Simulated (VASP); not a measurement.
# CaAgB (P-6m2) in VASP: single point with LDA

Aim: the single point of CaAgB with LDA.

Program: VASP 6.6.1. These are calculated values, not measurements. Logs are shortened: lines on timing, memory, paths and dates and some standing lists are left out, and cuts for length are marked.

### 1 Starting point

Symmetry: P-6m2, No. 187, hexagonal system. Conventional cell: a = 4.204 Å, b = 4.204 Å, c = 4.414 Å, α = 90.00°, β = 90.00°, γ = 120.00°. Ca (site symmetry -6m2) has 6 B at 3.28 Å and 6 Ag at 3.28 Å as nearest neighbours. B (site symmetry -6m2) has 3 Ag at 2.43 Å as nearest neighbours. Ag (site symmetry -6m2) has 3 B at 2.43 Å as nearest neighbours.

The cell was built by a generator and needn't be a form met in nature.

### 2 Single point, LDA

Contents of INCAR:

```
SYSTEM = CaAgB
PREC = Accurate
ENCUT = 520
EDIFF = 1E-7
ISMEAR = 0
SIGMA = 0.1
LREAL = .FALSE.
LASPH = .TRUE.
NELM = 100
ALGO = Normal
ISIF = 2
LWAVE = .FALSE.
LCHARG = .FALSE.
NBANDS = 19
```

Contents of KPOINTS:

```
Automatic mesh
0
G
  6 6 4
  0 0 0
```

Contents of POSCAR:

```
CaAgB
1.0
    4.2035200000      0.0000000000      0.0000000000
   -2.1017600000      3.6403600000      0.0000000000
    0.0000000000      0.0000000000      4.4137000000
Ca B Ag
1 1 1
Direct
    0.0000000000      0.0000000000      0.0000000000
    0.3333333300      0.6666666700      0.5000000000
    0.6666666700      0.3333333300      0.5000000000
```

Potentials or basis: VASP PAW LDA potentials, release 64 (Ca_sv, B, Ag).

Started as:

```sh
$ cat potpaw_LDA.64/Ca_sv/POTCAR potpaw_LDA.64/B/POTCAR potpaw_LDA.64/Ag/POTCAR > POTCAR
$ mpirun -np 1 vasp_std > vasp.out
```

OUTCAR:

```text
SYSTEM = CaAgB
   PREC = Accurate
   ENCUT = 520
   EDIFF = 1E-7
   ISMEAR = 0
   LREAL = .FALSE.
   LASPH = .TRUE.
   NELM = 100
   ISIF = 2

 ion  position               nearest neighbor table
   1  0.000  0.000  0.000-   3 3.28   3 3.28   3 3.28   3 3.28   3 3.28   3 3.28
   2  0.333  0.667  0.500-   3 2.43   3 2.43   3 2.43
   3  0.667  0.333  0.500-   2 2.43   2 2.43   2 2.43   1 3.28   1 3.28   1 3.28   1 3.28   1 3.28
                             1 3.28

  LATTYP: Found a hexagonal cell.
 ALAT       =     4.2035200000
 C/A-ratio  =     1.0500009516

  Lattice vectors:

 A1 = (   4.2035200000,   0.0000000000,   0.0000000000)
 A2 = (  -2.1017600000,   3.6403600000,   0.0000000000)
 A3 = (   0.0000000000,   0.0000000000,   4.4137000000)

Analysis of symmetry for initial positions (statically):
=====================================================================
 Subroutine PRICEL returns:
 Original cell was already a primitive cell.

 Routine SETGRP: Setting up the symmetry group for a
 hexagonal supercell.

 Subroutine GETGRP returns: Found 12 space group operations
 (whereof 12 operations were pure point group operations)
 out of a pool of 24 trial point group operations.

The static configuration has the point symmetry D_3h.

Analysis of symmetry for dynamics (positions and initial velocities):
=====================================================================
 Subroutine PRICEL returns:
 Original cell was already a primitive cell.

 Routine SETGRP: Setting up the symmetry group for a
 hexagonal supercell.

 Subroutine GETGRP returns: Found 12 space group operations
 (whereof 12 operations were pure point group operations)
 out of a pool of 24 trial point group operations.

The dynamic configuration has the point symmetry D_3h.

 Subroutine INISYM returns: Found 12 space group operations
 (whereof 12 operations are pure point group operations),
 and found     1 'primitive' translations

----------------------------------------------------------------------------------------

                                     Primitive cell

  volume of cell :      67.5399

  direct lattice vectors                    reciprocal lattice vectors
     4.203520000  0.000000000  0.000000000     0.237895859  0.137349053  0.000000000
    -2.101760000  3.640360000  0.000000000     0.000000000  0.274698107  0.000000000
     0.000000000  0.000000000  4.413700000     0.000000000  0.000000000  0.226567279

  length of vectors
     4.203520000  4.203524239  4.413700000     0.274698384  0.274698107  0.226567279

  position of ions in fractional coordinates (direct lattice)
     0.000000000  0.000000000  0.000000000
     0.333333330  0.666666670  0.500000000
     0.666666670  0.333333330  0.500000000

  ion indices of the primitive-cell ions
   primitive index   ion index
                 1           1
                 2           2
                 3           3

----------------------------------------------------------------------------------------

 KPOINTS: Automatic mesh

Automatic generation of k-mesh.
 Grid dimensions read from file:
 generate k-points for:    6    6    4

 Generating k-lattice:

  Cartesian coordinates                     Fractional coordinates (reciprocal lattice)
     0.039649310  0.022891509  0.000000000     0.166666667  0.000000000  0.000000000
     0.000000000  0.045783018  0.000000000     0.000000000  0.166666667  0.000000000
     0.000000000  0.000000000  0.056641820     0.000000000  0.000000000  0.250000000

  Length of vectors
     0.045783064  0.045783018  0.056641820

  Shift w.r.t. Gamma in fractional coordinates (k-lattice)
     0.000000000  0.000000000  0.000000000

 Subroutine IBZKPT returns following result:
 ===========================================

 Found     21 irreducible k-points:

 Following reciprocal coordinates:
            Coordinates               Weight
  0.000000  0.000000  0.000000      1.000000
  0.166667 -0.000000  0.000000      6.000000
  0.333333  0.000000  0.000000      6.000000
  0.500000  0.000000  0.000000      3.000000
  0.166667  0.166667  0.000000      6.000000
  0.333333  0.166667  0.000000     12.000000
[... 13 lines left out ...]
  0.333333  0.166667  0.500000     12.000000
  0.333333  0.333333  0.500000      2.000000
   k-points           NKPTS =     21   k-points in BZ     NKDIM =     21   number of bands    NBANDS=     19
   number of dos      NEDOS =    301   number of ions     NIONS =      3
   total plane-waves  NPLWV =  36864
   dimension x,y,z NGX =    32 NGY =   32 NGZ =   36
   dimension x,y,z NGXF=    64 NGYF=   64 NGZF=   72
   ions per type =               1   1   1
   NGX,Y,Z   is equivalent  to a cutoff of  12.66, 12.66, 13.56 a.u.
   NGXF,Y,Z  is equivalent  to a cutoff of  25.31, 25.31, 27.12 a.u.
 SYSTEM =  CaAgB
   PREC   = accura    normal or accurate (medium, high low for compatibility)
   ISTART =      0    job   : 0-new  1-cont  2-samecut
   ICHARG =      2    charge: 1-file 2-atom 10-const
   ISPIN  =      1    spin polarized calculation?
   LNONCOLLINEAR =      F non collinear calculations
   LSORBIT =      F    spin-orbit coupling
   LASPH  =      T    aspherical Exc in radial PAW
   ENCUT  =  520.0 eV  38.22 Ry    6.18 a.u.   7.82  7.82  8.21*2*pi/ulx,y,z
   NELM   =    100;   NELMIN=  2; NELMDL= -5     # of ELM steps
   EDIFF  = 0.1E-06   stopping-criterion for ELM
   LREAL  =      F    real-space projection
   EDIFFG = 0.1E-05   stopping-criterion for IOM
   NSW    =      0    number of steps for IOM
   IBRION =     -1    ionic relax: 0-MD 1-quasi-New 2-CG
   NFREE  =      0    steps in history (QN), initial steepest desc. (CG)
   ISIF   =      2    stress and relaxation
   ISYM   =      2    0-nonsym 1-usesym 2-fastsym
   POTIM  = 0.5000    time-step for ionic-motion
   TEBEG  =    0.0;   TEEND  =   0.0 temperature during run
   PSTRESS=    0.0 pullay stress
   NELECT =      24.0000    total number of electrons
   NUPDOWN=      -1.0000    fix difference up-down
   EMIN   =  10.00;   EMAX   =-10.00  energy-range for DOS
   EFERMI =   0.00;   METHOD = LEGACY
   ISMEAR =     0;   SIGMA  =   0.10  broadening in eV -4-tet -1-fermi 0-gaus
   EFERMI_NEDOS =   21; number of points for ismear=-14 and -15
   IALGO  =     38    algorithm
   IMIX   =      4    mixing-type and parameters
     AMIX     =   0.40;   BMIX     =  1.00
     AMIX_MAG =   1.60;   BMIX_MAG =  1.00
  volume/ion in A,a.u.               =      22.51       151.93
  Fermi-wavevector in a.u.,A,eV,Ry     =   1.159556  2.191244 18.293995  1.344571
  Thomas-Fermi vector in A             =   2.296148
   LORBIT       =      0    0 simple, 1 ext, 2 COOP (PROOUT), +10 PAW based schemes
   GGA     = CA    functional components
   LHFCALC =     F    Hartree Fock is set to
   AEXX    =    0.0000 exact exchange contribution
   IVDW    =     0    specifies the selected vdW correction
   LEPSILON=     F    determine dielectric tensor
   LRPA    =     F    only Hartree local field effects (RPA)
 non-spin polarized calculation
 Gauss-broadening in eV      SIGMA  =   0.10
  energy-cutoff  :      520.00
  volume of cell :       67.54
 maximum number of plane-waves:      1847
 NGX is ok and might be reduce to    32
   NGX = 15   NGY = 15   NGZ = 17

 number of electron      24.0000003 magnetization

 Free energy of the ion-electron system (eV)
  ---------------------------------------------------
  ext. energy  EPLUGINS =         0.00000000
  ---------------------------------------------------
  free energy    TOTEN  =       -11.93619055 eV

  energy without entropy =      -11.91878371  energy(sigma->0) =      -11.92748713

 E-fermi :   3.4020     XC(G=0):  -9.7178

 val. band max:        3.3895811732   @ k =   0.5000   0.0000   0.2500
 cond. band min:       3.4052793444   @ k =   0.0000   0.0000   0.0000
 fundamental gap:      0.0156981712
 Fermi energy:         3.4020467459

 k-point     1 :       0.0000    0.0000    0.0000
  band No.  band energies     occupation
      1     -37.4792      2.00000
      2     -18.7500      2.00000
      3     -18.7500      2.00000
      4     -18.7239      2.00000
      5      -4.2487      2.00000
      6      -1.8576      2.00000
[... 11 lines left out ...]
     18       7.5653      0.00000
     19       7.5653      0.00000

 k-point     2 :       0.1667   -0.0000    0.0000
  band No.  band energies     occupation
      1     -37.4782      2.00000
      2     -18.7640      2.00000
      3     -18.7532      2.00000
      4     -18.7223      2.00000
      5      -3.9942      2.00000
      6      -1.8711      2.00000
[... 11 lines left out ...]
     18       7.3448      0.00000
     19       7.4993      0.00000

 k-point     3 :       0.3333    0.0000    0.0000
  band No.  band energies     occupation
      1     -37.4764      2.00000
      2     -18.7919      2.00000
      3     -18.7598      2.00000
      4     -18.7192      2.00000
      5      -3.4362      2.00000
      6      -1.7053      2.00000
[... 11 lines left out ...]
     18       7.5275      0.00000
     19       7.6784      0.00000

 k-point     4 :       0.5000    0.0000    0.0000
  band No.  band energies     occupation
      1     -37.4754      2.00000
      2     -18.8058      2.00000
      3     -18.7630      2.00000
      4     -18.7176      2.00000
      5      -3.1752      2.00000
      6      -1.4499      2.00000
[... 11 lines left out ...]
     18       7.6007      0.00000
     19       7.7081      0.00000

 k-point     5 :       0.1667    0.1667    0.0000
  band No.  band energies     occupation
      1     -37.4768      2.00000
      2     -18.7823      2.00000
      3     -18.7608      2.00000
      4     -18.7200      2.00000
      5      -3.5787      2.00000
      6      -1.8350      2.00000
[... 11 lines left out ...]
     18       7.7129      0.00000
     19       7.9039      0.00000

 k-point     6 :       0.3333    0.1667    0.0000
  band No.  band energies     occupation
      1     -37.4754      2.00000
      2     -18.7986      2.00000
      3     -18.7703      2.00000
      4     -18.7176      2.00000
      5      -3.1722      2.00000
      6      -1.5910      2.00000
[... 11 lines left out ...]
     18       8.1226      0.00000
     19       8.2515      0.00000

 k-point     7 :       0.3333    0.3333    0.0000
  band No.  band energies     occupation
      1     -37.4750      2.00000
      2     -18.7896      2.00000
      3     -18.7879      2.00000
      4     -18.7168      2.00000
      5      -3.0596      2.00000
      6      -1.4995      2.00000
[... 11 lines left out ...]
     18       8.4419      0.00000
     19       9.5205      0.00000

 k-point     8 :       0.0000    0.0000    0.2500
  band No.  band energies     occupation
      1     -37.4786      2.00000
      2     -18.7491      2.00000
      3     -18.7490      2.00000
      4     -18.7378      2.00000
      5      -4.0103      2.00000
      6      -1.8714      2.00000
[... 190 lines left out ...]
 k-point    17 :       0.3333    0.0000    0.5000
  band No.  band energies     occupation
      1     -37.4754      2.00000
      2     -18.7881      2.00000
      3     -18.7583      2.00000
      4     -18.7431      2.00000
      5      -3.2256      2.00000
      6      -1.5944      2.00000
[... 11 lines left out ...]
     18       8.2007      0.00000
     19       8.6784      0.00000

 k-point    18 :       0.5000    0.0000    0.5000
  band No.  band energies     occupation
      1     -37.4746      2.00000
      2     -18.8014      2.00000
      3     -18.7616      2.00000
      4     -18.7403      2.00000
      5      -3.0793      2.00000
      6      -1.6364      2.00000
[... 11 lines left out ...]
     18       8.2260      0.00000
     19       8.4076      0.00000

 k-point    19 :       0.1667    0.1667    0.5000
  band No.  band energies     occupation
      1     -37.4759      2.00000
      2     -18.7790      2.00000
      3     -18.7591      2.00000
      4     -18.7445      2.00000
      5      -3.2999      2.00000
      6      -1.7603      2.00000
[... 11 lines left out ...]
     18       8.0893      0.00000
     19       8.8469      0.00000

 k-point    20 :       0.3333    0.1667    0.5000
  band No.  band energies     occupation
      1     -37.4746      2.00000
      2     -18.7947      2.00000
      3     -18.7684      2.00000
      4     -18.7403      2.00000
      5      -3.0413      2.00000
      6      -1.5894      2.00000
[... 11 lines left out ...]
     18       8.2347      0.00000
     19       8.3823      0.00000

 k-point    21 :       0.3333    0.3333    0.5000
  band No.  band energies     occupation
      1     -37.4741      2.00000
      2     -18.7862      2.00000
      3     -18.7853      2.00000
      4     -18.7389      2.00000
      5      -2.9277      2.00000
      6      -1.5358      2.00000
[... 11 lines left out ...]
     18       8.1355      0.00000
     19       8.4243      0.00000

------------------------ aborting loop because EDIFF is reached ----------------------------------------

  FORCE on cell =-STRESS in cart. coord.  units (eV):
  Direction    XX          YY          ZZ          XY          YZ          ZX
  --------------------------------------------------------------------------------------
  -------------------------------------------------------------------------------------
  Total       -6.1187426     -6.1187591     -4.3564003      0.0000000      0.0000000      0.0000000
  in kB     -145.1484841   -145.1488744   -103.3422954      0.0000000      0.0000000      0.0000000
  external PRESSURE =    -131.2132180 kB  Pullay stress =       0.0000000 kB

 VOLUME and BASIS-vectors are now :
 -----------------------------------------------------------------------------
  energy-cutoff  :      520.00
  volume of cell :       67.54
      direct lattice vectors                 reciprocal lattice vectors
     4.203520000  0.000000000  0.000000000     0.237895859  0.137349053  0.000000000
    -2.101760000  3.640360000  0.000000000     0.000000000  0.274698107  0.000000000
     0.000000000  0.000000000  4.413700000     0.000000000  0.000000000  0.226567279

 POSITION                                       TOTAL-FORCE (eV/Angst)
 -----------------------------------------------------------------------------------
      0.00000      0.00000      0.00000         0.000000      0.000000      0.000000
     -0.00000      2.42691      2.20685        -0.000000      0.000000      0.000000
      2.10176      1.21345      2.20685        -0.000000     -0.000000      0.000000
 -----------------------------------------------------------------------------------
    total drift:                               -0.000007     -0.000005     -0.000000

  FREE ENERGIE OF THE ION-ELECTRON SYSTEM (eV)
  ---------------------------------------------------
  free  energy   TOTEN  =       -11.9361905479 eV

  energy  without entropy=      -11.9187837150  energy(sigma->0) =      -11.92748713
```

It took 20 s on 1 thread of Intel Xeon Platinum 8488C (Sapphire Rapids), shared host; peak memory 0.17 GiB.

What came out:

| Quantity | Value |
| --- | --- |
| Free energy | -11.9362 eV |
| Pressure | -13.1 GPa |
| Band gap on the k mesh | none (metal or under the smearing width) |
